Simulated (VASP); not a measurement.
The input files of a VASP run:

### POSCAR
```
SrSe
1
    0.0000000000     5.8958640000     5.8958640000
    5.8958640000     0.0000000000     5.8958640000
    5.8958640000     5.8958640000     0.0000000000
Sr Se
1 1
Direct
  0.0000000000   0.0000000000   0.0000000000
  0.5000000000   0.5000000000   0.5000000000
```

KPOINTS:
```
Automatic mesh
0
Gamma
3 3 3
0 0 0
```

**INCAR**
```
SYSTEM = SrSe
PREC = Accurate
ENCUT = 400
EDIFF = 1E-6
NELM = 100
ALGO = Normal
LREAL = .FALSE.
LASPH = .TRUE.
ISMEAR = 0
SIGMA = 0.05
GGA = PE
LMAXMIX = 4
LWAVE = .FALSE.
LCHARG = .FALSE.
ISIF = 2
```

POTCAR, in this order: Sr_sv Se (PBE.64 set). Program: vasp_std.

Output of the run:

File standard output:
```
 POSCAR found type information on POSCAR SrSe
 POSCAR found :  2 types and       2 ions
 Reading from existing POTCAR
 Reading from existing POTCAR
 LDA part: xc-table for (Slater+PW92), standard interpolation
 POSCAR, INCAR and KPOINTS ok, starting setup
 WAVECAR not read
 entering main loop
       N       E                     dE             d eps       ncg     rms          rms(c)
DAV:   1     0.685966852443E+02    0.68597E+02   -0.48795E+03   120   0.735E+02
DAV:   2     0.410761676659E+01   -0.64489E+02   -0.60028E+02   124   0.151E+02
DAV:   3    -0.560264473016E+01   -0.97103E+01   -0.96189E+01   120   0.494E+01
DAV:   4    -0.610748517785E+01   -0.50484E+00   -0.50453E+00   152   0.129E+01
DAV:   5    -0.611368596560E+01   -0.62008E-02   -0.62003E-02   124   0.162E+00    0.611E+00
DAV:   6    -0.195256374331E+01    0.41611E+01   -0.51331E+00   120   0.742E+00    0.250E+00
DAV:   7    -0.206180696778E+01   -0.10924E+00   -0.12397E+00   156   0.306E+00    0.345E+00
DAV:   8    -0.269171071296E+01   -0.62990E+00   -0.41042E+00   104   0.519E+00    0.400E+00
DAV:   9    -0.340467336890E+01   -0.71296E+00   -0.50991E-01   140   0.214E+00    0.454E+00
DAV:  10    -0.386138373913E+01   -0.45671E+00   -0.50789E-02   144   0.785E-01    0.483E+00
DAV:  11    -0.433851924937E+01   -0.47714E+00   -0.53990E-02   124   0.699E-01    0.510E+00
DAV:  12    -0.267957826810E+01    0.16589E+01   -0.30253E-01   124   0.328E+00    0.747E+00
DAV:  13    -0.180947580038E+01    0.87010E+00   -0.99792E-01   128   0.269E+00    0.477E+00
DAV:  14    -0.181321306210E+01   -0.37373E-02   -0.11429E-01   160   0.133E+00    0.506E+00
DAV:  15    -0.181522028521E+01   -0.20072E-02   -0.21435E-02   164   0.469E-01    0.492E+00
DAV:  16    -0.229244303462E+01   -0.47722E+00   -0.24981E-01   136   0.149E+00    0.520E+00
DAV:  17    -0.282496469935E+01   -0.53252E+00   -0.12885E-01   124   0.145E+00    0.541E+00
DAV:  18    -0.250154754301E+01    0.32342E+00   -0.27901E-01   120   0.263E+00    0.450E+00
DAV:  19    -0.231262034095E+01    0.18893E+00   -0.24773E-02   144   0.691E-01    0.414E+00
DAV:  20    -0.176821701701E+01    0.54440E+00   -0.25863E-01   116   0.167E+00    0.956E-01
DAV:  21    -0.184640765122E+01   -0.78191E-01   -0.49575E-02   128   0.898E-01    0.195E+00
DAV:  22    -0.184828047527E+01   -0.18728E-02   -0.24881E-03   128   0.259E-01    0.201E+00
DAV:  23    -0.185971827495E+01   -0.11438E-01   -0.19722E-01   128   0.149E+00    0.195E+00
DAV:  24    -0.191389243233E+01   -0.54174E-01   -0.72177E-02   176   0.826E-01    0.247E+00
DAV:  25    -0.189530186529E+01    0.18591E-01   -0.21472E-03   148   0.230E-01    0.233E+00
DAV:  26    -0.176850504737E+01    0.12680E+00   -0.87986E-02   156   0.852E-01    0.357E-01
DAV:  27    -0.177131937240E+01   -0.28143E-02   -0.15818E-02   164   0.439E-01    0.451E-01
DAV:  28    -0.176796129780E+01    0.33581E-02   -0.31539E-03   124   0.272E-01    0.260E-02
DAV:  29    -0.176893715712E+01   -0.97586E-03   -0.56589E-04   144   0.113E-01    0.235E-01
DAV:  30    -0.176800815546E+01    0.92900E-03   -0.22696E-04   152   0.840E-02    0.394E-02
DAV:  31    -0.176812123369E+01   -0.11308E-03   -0.38678E-05   144   0.336E-02    0.818E-02
DAV:  32    -0.176799823921E+01    0.12299E-03   -0.46973E-05   160   0.271E-02    0.115E-02
DAV:  33    -0.176800512469E+01   -0.68855E-05   -0.55534E-06   136   0.132E-02    0.192E-02
DAV:  34    -0.176800103495E+01    0.40897E-05   -0.46796E-07    84   0.356E-03    0.140E-02
DAV:  35    -0.176801210466E+01   -0.11070E-04   -0.69002E-07   104   0.653E-03    0.285E-02
DAV:  36    -0.176800948701E+01    0.26176E-05   -0.24627E-07    92   0.329E-03    0.258E-02
DAV:  37    -0.176799986858E+01    0.96184E-05   -0.19900E-06   128   0.522E-03    0.109E-02
DAV:  38    -0.176799994383E+01   -0.75253E-07   -0.35340E-07    96   0.331E-03
   1 F= -.17679999E+01 E0= -.17641121E+01  d E =-.777578E-02
```

OUTCAR:
```
------------------------ aborting loop because EDIFF is reached ----------------------------------------
  FORCE on cell =-STRESS in cart. coord.  units (eV):
  Direction    XX          YY          ZZ          XY          YZ          ZX
  --------------------------------------------------------------------------------------
  Total       -2.1976696     -2.1976696     -2.1976696      0.0000000     -0.0000000      0.0000000
  in kB       -8.5901476     -8.5901476     -8.5901476      0.0000000     -0.0000000      0.0000000
  external PRESSURE =      -8.5901476 kB  Pullay stress =       0.0000000 kB
  volume of cell :      409.89
      direct lattice vectors                 reciprocal lattice vectors
     0.000000000  5.895864000  5.895864000    -0.084805213  0.084805213  0.084805213
     5.895864000  0.000000000  5.895864000     0.084805213 -0.084805213  0.084805213
     5.895864000  5.895864000  0.000000000     0.084805213  0.084805213 -0.084805213
 POSITION                                       TOTAL-FORCE (eV/Angst)
 -----------------------------------------------------------------------------------
      0.00000      0.00000      0.00000         0.000000      0.000000      0.000000
      5.89586      5.89586      5.89586         0.000000      0.000000      0.000000
 -----------------------------------------------------------------------------------
    total drift:                                0.000000      0.000000      0.000000
  FREE ENERGIE OF THE ION-ELECTRON SYSTEM (eV)
  ---------------------------------------------------
  free  energy   TOTEN  =        -1.7679999438 eV

  energy  without entropy=       -1.7602241675  energy(sigma->0) =       -1.76411206
```
(Selected blocks of OUTCAR.)

Q: The run ends quietly. Is anything wrong with it?

A: The cause: the lattice was typed in bohr, and VASP reads ångström. The run ends without an error. Against the sound run, the energy per atom (σ→0) rises by 3.749 eV/atom; the pressure falls by 2.14 GPa; the band gap falls by 2.17 eV; the volume increases by 570 %. To mend it, correct POSCAR, correct KPOINTS.
POSCAR:
```
SrSe
1
    0.0000000000     3.1200000000     3.1200000000
    3.1200000000     0.0000000000     3.1200000000
    3.1200000000     3.1200000000     0.0000000000
Sr Se
1 1
Direct
  0.0000000000   0.0000000000   0.0000000000
  0.5000000000   0.5000000000   0.5000000000
```
File KPOINTS:
```
Automatic mesh
0
Gamma
6 6 6
0 0 0
```
The mended run (PBE GGA, plane waves, VASP's PBE PAW potentials (set 64)) converges, and its OSZICAR ends with
```
   1 F= -.92625615E+01 E0= -.92625615E+01  d E =-.692061E-22
```

The compound is SrSe in the rock salt structure. The cell was not relaxed at this level.
